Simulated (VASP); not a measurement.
# HgTe (F-43m) in VASP: further runs

The runs below take HgTe through single point, relaxation of volume and atoms at fixed shape, with r2SCAN, PBEsol.

Everything below comes from runs of VASP 6.6.1. Logs are shortened: lines on timing, memory, paths and dates and some standing lists are left out, and cuts for length are marked.

### Step 1. The cell of the first run

The structure is cubic, space group F-43m (No. 216). Conventional cell: a = 6.530 Å, b = 6.530 Å, c = 6.530 Å, α = 90.00°, β = 90.00°, γ = 90.00°. Within 3.7 Å of Hg (site symmetry -43m) lie 4 Te at 2.83 Å. Within 3.7 Å of Te (site symmetry -43m) lie 4 Hg at 2.83 Å.

### Step 2. Single point, r2SCAN

POSCAR reads:

```
HgTe
1.0
   13.0597780000      0.0000000000      0.0000000000
    0.0000000000     13.0597780000      0.0000000000
    0.0000000000      0.0000000000     13.0597780000
Hg Te
32 32
Direct
    0.0000000000      0.0000000000      0.0000000000
    0.0000000000      0.0000000000      0.5000000000
    0.0000000000      0.5000000000      0.0000000000
    0.0000000000      0.5000000000      0.5000000000
    0.5000000000      0.0000000000      0.0000000000
    0.5000000000      0.0000000000      0.5000000000
    0.5000000000      0.5000000000      0.0000000000
    0.5000000000      0.5000000000      0.5000000000
    0.2500000000      0.2500000000      0.0000000000
    0.2500000000      0.2500000000      0.5000000000
    0.2500000000      0.7500000000      0.0000000000
    0.2500000000      0.7500000000      0.5000000000
    0.7500000000      0.2500000000      0.0000000000
    0.7500000000      0.2500000000      0.5000000000
    0.7500000000      0.7500000000      0.0000000000
    0.7500000000      0.7500000000      0.5000000000
    0.2500000000      0.0000000000      0.2500000000
    0.2500000000      0.0000000000      0.7500000000
    0.2500000000      0.5000000000      0.2500000000
    0.2500000000      0.5000000000      0.7500000000
    0.7500000000      0.0000000000      0.2500000000
    0.7500000000      0.0000000000      0.7500000000
    0.7500000000      0.5000000000      0.2500000000
    0.7500000000      0.5000000000      0.7500000000
    0.0000000000      0.2500000000      0.2500000000
    0.0000000000      0.2500000000      0.7500000000
    0.0000000000      0.7500000000      0.2500000000
    0.0000000000      0.7500000000      0.7500000000
    0.5000000000      0.2500000000      0.2500000000
    0.5000000000      0.2500000000      0.7500000000
    0.5000000000      0.7500000000      0.2500000000
    0.5000000000      0.7500000000      0.7500000000
    0.1250000000      0.1250000000      0.1250000000
    0.1250000000      0.1250000000      0.6250000000
    0.1250000000      0.6250000000      0.1250000000
    0.1250000000      0.6250000000      0.6250000000
    0.6250000000      0.1250000000      0.1250000000
    0.6250000000      0.1250000000      0.6250000000
    0.6250000000      0.6250000000      0.1250000000
    0.6250000000      0.6250000000      0.6250000000
    0.3750000000      0.3750000000      0.1250000000
    0.3750000000      0.3750000000      0.6250000000
    0.3750000000      0.8750000000      0.1250000000
    0.3750000000      0.8750000000      0.6250000000
    0.8750000000      0.3750000000      0.1250000000
    0.8750000000      0.3750000000      0.6250000000
    0.8750000000      0.8750000000      0.1250000000
    0.8750000000      0.8750000000      0.6250000000
    0.3750000000      0.1250000000      0.3750000000
    0.3750000000      0.1250000000      0.8750000000
    0.3750000000      0.6250000000      0.3750000000
    0.3750000000      0.6250000000      0.8750000000
    0.8750000000      0.1250000000      0.3750000000
    0.8750000000      0.1250000000      0.8750000000
    0.8750000000      0.6250000000      0.3750000000
    0.8750000000      0.6250000000      0.8750000000
    0.1250000000      0.3750000000      0.3750000000
    0.1250000000      0.3750000000      0.8750000000
    0.1250000000      0.8750000000      0.3750000000
    0.1250000000      0.8750000000      0.8750000000
    0.6250000000      0.3750000000      0.3750000000
    0.6250000000      0.3750000000      0.8750000000
    0.6250000000      0.8750000000      0.3750000000
    0.6250000000      0.8750000000      0.8750000000
```

INCAR.step1 reads:

```
SYSTEM = HgTe
PREC = Accurate ; ENCUT = 520
ISMEAR = -1 ; SIGMA = 0.05
LREAL = Auto ; LASPH = .TRUE.
NELM = 80 ; NBANDS = 326
GGA = PE ; ALGO = Normal
EDIFF = 1E-4 ; LWAVE = .TRUE.
LCHARG = .FALSE. ; LUSENCCL = .FALSE.
```

INCAR.step2 reads:

```
SYSTEM = HgTe
PREC = Accurate ; ENCUT = 520
EDIFF = 1E-6 ; ISMEAR = -1
SIGMA = 0.05 ; LREAL = Auto
LASPH = .TRUE. ; NELM = 80
ALGO = Normal ; ISIF = 2
LWAVE = .FALSE. ; LCHARG = .FALSE.
METAGGA = R2SCAN ; LMIXTAU = .TRUE.
NBANDS = 326 ; ISTART = 1
LUSENCCL = .FALSE.
```

KPOINTS reads:

```
regular mesh
0
G
  1 1 1
  0 0 0
```

Potentials or basis: VASP PAW PBE potentials, release 64 (Hg, Te).

The run is started by

```console
$ cat potpaw_PBE.64/Hg/POTCAR potpaw_PBE.64/Te/POTCAR > POTCAR
$ cp INCAR.step1 INCAR
$ mpirun -np 1 vasp_gam > vasp.out
$ cp INCAR.step2 INCAR
$ mpirun -np 1 vasp_gam > vasp.out
```

OUTCAR:

```text
SYSTEM = HgTe
   PREC = Accurate
   ENCUT = 520
   EDIFF = 1E-6
   ISMEAR = -1
   LREAL = Auto
   LASPH = .TRUE.
   NELM = 80
   ISIF = 2
   METAGGA = R2SCAN
   ISTART = 1

 ion  position               nearest neighbor table
   1  0.000  0.000  0.000-  33 2.83  47 2.83  54 2.83  60 2.83
   2  0.000  0.000  0.500-  34 2.83  48 2.83  53 2.83  59 2.83
   3  0.000  0.500  0.000-  35 2.83  45 2.83  56 2.83  58 2.83
   4  0.000  0.500  0.500-  36 2.83  46 2.83  55 2.83  57 2.83
   5  0.500  0.000  0.000-  37 2.83  43 2.83  50 2.83  64 2.83
   6  0.500  0.000  0.500-  38 2.83  44 2.83  49 2.83  63 2.83
[... 56 lines left out ...]
  63  0.625  0.875  0.375-   6 2.83  16 2.83  21 2.83  31 2.83
  64  0.625  0.875  0.875-   5 2.83  15 2.83  22 2.83  32 2.83

  LATTYP: Found a simple cubic cell.
 ALAT       =    13.0597780000

  Lattice vectors:

 A1 = (  13.0597780000,   0.0000000000,   0.0000000000)
 A2 = (   0.0000000000,  13.0597780000,   0.0000000000)
 A3 = (   0.0000000000,   0.0000000000,  13.0597780000)

Analysis of symmetry for initial positions (statically):
=====================================================================
 Subroutine PRICEL returns following result:

  LATTYP: Found a face centered cubic cell.
 ALAT       =     6.5298890000

  Lattice vectors:

 A1 = (   3.2649445000,  -3.2649445000,   0.0000000000)
 A2 = (   3.2649445000,   0.0000000000,   3.2649445000)
 A3 = (   0.0000000000,  -3.2649445000,   3.2649445000)

  32 primitive cells build up your supercell.

 Routine SETGRP: Setting up the symmetry group for a
 simple cubic supercell.

 Subroutine GETGRP returns: Found 24 space group operations
 (whereof 24 operations were pure point group operations)
 out of a pool of 48 trial point group operations.

The static configuration has the point symmetry T_d .

Analysis of symmetry for dynamics (positions and initial velocities):
=====================================================================
 Subroutine PRICEL returns following result:

  LATTYP: Found a face centered cubic cell.
 ALAT       =     6.5298890000

  Lattice vectors:

 A1 = (   3.2649445000,  -3.2649445000,   0.0000000000)
 A2 = (   3.2649445000,   0.0000000000,   3.2649445000)
 A3 = (   0.0000000000,  -3.2649445000,   3.2649445000)

  32 primitive cells build up your supercell.

 Routine SETGRP: Setting up the symmetry group for a
 simple cubic supercell.

 Subroutine GETGRP returns: Found 24 space group operations
 (whereof 24 operations were pure point group operations)
 out of a pool of 48 trial point group operations.

The dynamic configuration has the point symmetry T_d .

 Subroutine INISYM returns: Found 24 space group operations
 (whereof 24 operations are pure point group operations),
 and found    32 'primitive' translations

----------------------------------------------------------------------------------------

                                     Primitive cell

  volume of cell :      69.6077

  direct lattice vectors                    reciprocal lattice vectors
     3.264944500 -3.264944500  0.000000000     0.153141960 -0.153141960 -0.153141960
     3.264944500  0.000000000  3.264944500     0.153141960  0.153141960  0.153141960
     0.000000000 -3.264944500  3.264944500    -0.153141960 -0.153141960  0.153141960

  length of vectors
     4.617328792  4.617328792  4.617328792     0.265249655  0.265249655  0.265249655

  position of ions in fractional coordinates (direct lattice)
     0.000000000  0.000000000  0.000000000
     0.750000000  0.750000000  0.750000000

  ion indices of the primitive-cell ions
   primitive index   ion index
                 1           1
                 2          33

----------------------------------------------------------------------------------------

 KPOINTS: regular mesh

Automatic generation of k-mesh.
 Grid dimensions read from file:
 generate k-points for:    1    1    1

 Generating k-lattice:

  Cartesian coordinates                     Fractional coordinates (reciprocal lattice)
     0.076570980  0.000000000  0.000000000     1.000000000  0.000000000  0.000000000
     0.000000000  0.076570980  0.000000000     0.000000000  1.000000000  0.000000000
     0.000000000  0.000000000  0.076570980     0.000000000  0.000000000  1.000000000

  Length of vectors
     0.076570980  0.076570980  0.076570980

  Shift w.r.t. Gamma in fractional coordinates (k-lattice)
     0.000000000  0.000000000  0.000000000

 Subroutine IBZKPT returns following result:
 ===========================================

 Found      1 irreducible k-points:

 Following reciprocal coordinates:
            Coordinates               Weight
  0.000000  0.000000  0.000000      1.000000
   k-points           NKPTS =      1   k-points in BZ     NKDIM =      1   number of bands    NBANDS=    326
   number of dos      NEDOS =    301   number of ions     NIONS =     64
   total plane-waves  NPLWV = 941192
   dimension x,y,z NGX =    98 NGY =   98 NGZ =   98
   dimension x,y,z NGXF=   196 NGYF=  196 NGZF=  196
   ions per type =              32  32
   NGX,Y,Z   is equivalent  to a cutoff of  12.48, 12.48, 12.48 a.u.
   NGXF,Y,Z  is equivalent  to a cutoff of  24.95, 24.95, 24.95 a.u.
 SYSTEM =  HgTe
   PREC   = accura    normal or accurate (medium, high low for compatibility)
   ISTART =      1    job   : 0-new  1-cont  2-samecut
   ICHARG =      0    charge: 1-file 2-atom 10-const
   ISPIN  =      1    spin polarized calculation?
   LNONCOLLINEAR =      F non collinear calculations
   LSORBIT =      F    spin-orbit coupling
   LASPH  =      T    aspherical Exc in radial PAW
   ENCUT  =  520.0 eV  38.22 Ry    6.18 a.u.  24.28 24.28 24.28*2*pi/ulx,y,z
   NELM   =     80;   NELMIN=  2; NELMDL=  0     # of ELM steps
   EDIFF  = 0.1E-05   stopping-criterion for ELM
   LREAL  =      T    real-space projection
   EDIFFG = 0.1E-04   stopping-criterion for IOM
   NSW    =      0    number of steps for IOM
   IBRION =     -1    ionic relax: 0-MD 1-quasi-New 2-CG
   NFREE  =      0    steps in history (QN), initial steepest desc. (CG)
   ISIF   =      2    stress and relaxation
   ISYM   =      2    0-nonsym 1-usesym 2-fastsym
   POTIM  = 0.5000    time-step for ionic-motion
   TEBEG  =    0.0;   TEEND  =   0.0 temperature during run
   PSTRESS=    0.0 pullay stress
   NELECT =     576.0000    total number of electrons
   NUPDOWN=      -1.0000    fix difference up-down
   EMIN   =  10.00;   EMAX   =-10.00  energy-range for DOS
   EFERMI =   0.00;   METHOD = LEGACY
   ISMEAR =    -1;   SIGMA  =   0.05  broadening in eV -4-tet -1-fermi 0-gaus
   EFERMI_NEDOS =   21; number of points for ismear=-14 and -15
   IALGO  =     38    algorithm
   IMIX   =      4    mixing-type and parameters
     AMIX     =   0.40;   BMIX     =  1.00
     AMIX_MAG =   1.60;   BMIX_MAG =  1.00
  volume/ion in A,a.u.               =      34.80       234.87
  Fermi-wavevector in a.u.,A,eV,Ry     =   1.042989  1.970964 14.800781  1.087827
  Thomas-Fermi vector in A             =   2.177679
   LORBIT       =      0    0 simple, 1 ext, 2 COOP (PROOUT), +10 PAW based schemes
   METAGGA = R2SCAN    functional components
   LHFCALC =     F    Hartree Fock is set to
   AEXX    =    0.0000 exact exchange contribution
   IVDW    =     0    specifies the selected vdW correction
   LEPSILON=     F    determine dielectric tensor
   LRPA    =     F    only Hartree local field effects (RPA)
 non-spin polarized calculation
  energy-cutoff  :      520.00
  volume of cell :     2227.45
 maximum number of plane-waves:     30003
 NGX is ok and might be reduce to    98
   NGX = 49   NGY = 49   NGZ = 49

 number of electron     576.0000038 magnetization

 Free energy of the ion-electron system (eV)
  ---------------------------------------------------
  ext. energy  EPLUGINS =         0.00000000
  ---------------------------------------------------
  free energy    TOTEN  =     -2402.49470923 eV

  energy without entropy =    -2402.30373037  energy(sigma->0) =    -2402.39921980

 E-fermi :   2.5971     XC(G=0):  -9.1638

 val. band max:        2.5624701499   @ k =   0.0000   0.0000   0.0000
 cond. band min:       3.5029820945   @ k =   0.0000   0.0000   0.0000
 fundamental gap:      0.9405119446
 Fermi energy:         2.5971291669

 k-point     1 :       0.0000    0.0000    0.0000
  band No.  band energies     occupation
      1      -9.6192      2.00000
      2      -9.2579      2.00000
      3      -9.2579      2.00000
      4      -9.2579      2.00000
      5      -9.2579      2.00000
      6      -9.2579      2.00000
[... 292 lines left out ...]
    299       4.6942      0.00000
    300       4.6942      0.00000
 [bands above 300 left out]

------------------------ aborting loop because EDIFF is reached ----------------------------------------

  FORCE on cell =-STRESS in cart. coord.  units (eV):
  Direction    XX          YY          ZZ          XY          YZ          ZX
  --------------------------------------------------------------------------------------
  -------------------------------------------------------------------------------------
  Total       19.7521806     19.7521806     19.7521806     -0.0000000     -0.0000000     -0.0000000
  in kB       14.2075190     14.2075190     14.2075190     -0.0000000     -0.0000000     -0.0000000
  external PRESSURE =      14.2075190 kB  Pullay stress =       0.0000000 kB

 VOLUME and BASIS-vectors are now :
 -----------------------------------------------------------------------------
  energy-cutoff  :      520.00
  volume of cell :     2227.45
      direct lattice vectors                 reciprocal lattice vectors
    13.059778000  0.000000000  0.000000000     0.076570980  0.000000000  0.000000000
     0.000000000 13.059778000  0.000000000     0.000000000  0.076570980  0.000000000
     0.000000000  0.000000000 13.059778000     0.000000000  0.000000000  0.076570980

 POSITION                                       TOTAL-FORCE (eV/Angst)
 -----------------------------------------------------------------------------------
      0.00000      0.00000      0.00000        -0.000000      0.000000     -0.000000
      0.00000      0.00000      6.52989        -0.000000      0.000000     -0.000000
      0.00000      6.52989      0.00000        -0.000000      0.000000     -0.000000
      0.00000      6.52989      6.52989        -0.000000      0.000000     -0.000000
      6.52989      0.00000      0.00000        -0.000000      0.000000     -0.000000
      6.52989      0.00000      6.52989        -0.000000      0.000000     -0.000000
[... 56 lines left out ...]
      8.16236     11.42731      4.89742         0.000000     -0.000000      0.000000
      8.16236     11.42731     11.42731        -0.000000     -0.000000      0.000000
 -----------------------------------------------------------------------------------
    total drift:                               -0.000001     -0.000001     -0.000000

  FREE ENERGIE OF THE ION-ELECTRON SYSTEM (eV)
  ---------------------------------------------------
  free  energy   TOTEN  =     -2402.4947092343 eV

  energy  without entropy=    -2402.3037303655  energy(sigma->0) =    -2402.39921980
```

Run time: 9 min. Hardware: 1 × NVIDIA H100 80GB with 1 thread of Intel Xeon 8481C, shared host; peak memory 2.3 GiB.

What came out:

| Property | Result |
| --- | --- |
| Free energy | -2402.4947 eV |
| Pressure | 1.4 GPa |
| Band gap on the k mesh | zero (filled and empty bands touch) |

Levels at points of the mesh, in eV from the Fermi level:
```tsv
k point	band 287	band 288	band 289	band 290	band 291	band 292
(0.00, 0.00, 0.00)	-0.03	-0.03	-0.03	0.91	0.91	0.91
```

Caveat: the k points lie up to 0.48 Å⁻¹ apart; semilocal functionals underestimate gaps, and a narrow one can read as zero; the PAW data sets were made with another functional, which shifts forces and pressure a little; spin-orbit coupling is left out, which moves the levels of the heavy elements.

### Step 3. Single point, PBEsol

INCAR reads:

```
PREC = Accurate
ENCUT = 520
EDIFF = 1E-6
ISMEAR = -1
SIGMA = 0.05
LREAL = Auto
LASPH = T
NELM = 100
ALGO = Normal
ISIF = 2
LWAVE = F
LCHARG = F
GGA = PS
NBANDS = 326
LUSENCCL = F
```

KPOINTS reads:

```
Automatic mesh
0
Gamma
  1 1 1
  0.5 0.5 0.5
```

Edit POSCAR of step 2 so:

```diff
@@ -2,5 +2,5 @@
 1.0
-   13.0597780000      0.0000000000      0.0000000000
-    0.0000000000     13.0597780000      0.0000000000
-    0.0000000000      0.0000000000     13.0597780000
+   13.0597777408      0.0000000000      0.0000000000
+    0.0000000000     13.0597777408      0.0000000000
+    0.0000000000      0.0000000000     13.0597777408
 Hg Te
```

Potentials or basis: VASP PAW PBE potentials, release 64 (Hg, Te).

The run is started by

```console
$ cat potpaw_PBE.64/Hg/POTCAR potpaw_PBE.64/Te/POTCAR > POTCAR
$ mpirun -np 1 vasp_std > vasp.out
```

OUTCAR:

```text
PREC = Accurate
   ENCUT = 520
   EDIFF = 1E-6
   ISMEAR = -1
   LREAL = Auto
   LASPH = T
   NELM = 100
   ISIF = 2
   GGA = PS

 ion  position               nearest neighbor table
   1  0.000  0.000  0.000-  33 2.83  47 2.83  54 2.83  60 2.83
   2  0.000  0.000  0.500-  34 2.83  48 2.83  53 2.83  59 2.83
   3  0.000  0.500  0.000-  35 2.83  45 2.83  56 2.83  58 2.83
   4  0.000  0.500  0.500-  36 2.83  46 2.83  55 2.83  57 2.83
   5  0.500  0.000  0.000-  37 2.83  43 2.83  50 2.83  64 2.83
   6  0.500  0.000  0.500-  38 2.83  44 2.83  49 2.83  63 2.83
[... 56 lines left out ...]
  63  0.625  0.875  0.375-   6 2.83  16 2.83  21 2.83  31 2.83
[... 498 lines left out ...]
  Total        1.2901734      1.2901734      1.2901734     -0.0000000      0.0000000     -0.0000000
  in kB        0.9280071      0.9280071      0.9280071     -0.0000000      0.0000000     -0.0000000
  external PRESSURE =       0.9280071 kB  Pullay stress =       0.0000000 kB

 VOLUME and BASIS-vectors are now :
 -----------------------------------------------------------------------------
  energy-cutoff  :      520.00
  volume of cell :     2227.45
      direct lattice vectors                 reciprocal lattice vectors
    13.059777741  0.000000000  0.000000000     0.076570982  0.000000000  0.000000000
     0.000000000 13.059777741  0.000000000     0.000000000  0.076570982  0.000000000
     0.000000000  0.000000000 13.059777741     0.000000000  0.000000000  0.076570982

 POSITION                                       TOTAL-FORCE (eV/Angst)
 -----------------------------------------------------------------------------------
      0.00000      0.00000      0.00000        -0.000000     -0.000000     -0.000000
      0.00000      0.00000      6.52989        -0.000000     -0.000000     -0.000000
      0.00000      6.52989      0.00000        -0.000000     -0.000000     -0.000000
      0.00000      6.52989      6.52989        -0.000000     -0.000000     -0.000000
      6.52989      0.00000      0.00000        -0.000000     -0.000000     -0.000000
      6.52989      0.00000      6.52989        -0.000000     -0.000000     -0.000000
[... 56 lines left out ...]
      8.16236     11.42731      4.89742        -0.000000      0.000000      0.000000
      8.16236     11.42731     11.42731         0.000000      0.000000      0.000000
 -----------------------------------------------------------------------------------
    total drift:                               -0.000001     -0.000001     -0.000000

  FREE ENERGIE OF THE ION-ELECTRON SYSTEM (eV)
  ---------------------------------------------------
  free  energy   TOTEN  =      -136.9218018781 eV

  energy  without entropy=     -136.9217311310  energy(sigma->0) =     -136.92176650
```

Run time: 2.6 min. Hardware: 1 × NVIDIA H100 80GB with 1 thread of Intel Xeon 8481C, shared host; peak memory 2.1 GiB.

What came out:

```yaml
Free_energy: -136.9218 eV
Pressure: 0.1 GPa
Band_gap_on_the_k_mesh: 1.30 eV
```

Levels at points of the mesh, in eV from the valence-band top:
```tsv
k point	band 284	band 285	band 286	band 287	band 288	band 289	band 290	band 291	band 292	band 293
(0.50, 0.50, 0.50)	0.00	0.00	0.00	0.00	0.00	1.30	1.30	1.30	1.30	1.30
```

Caveat: the PAW data sets were made with another functional, which shifts forces and pressure a little; spin-orbit coupling is left out, which moves the levels of the heavy elements; a shifted mesh leaves out Γ, where band edges can lie.

[end of part 1 of 2]

The gap in the log of VASP goes by the Fermi energy; the results here count the filled bands.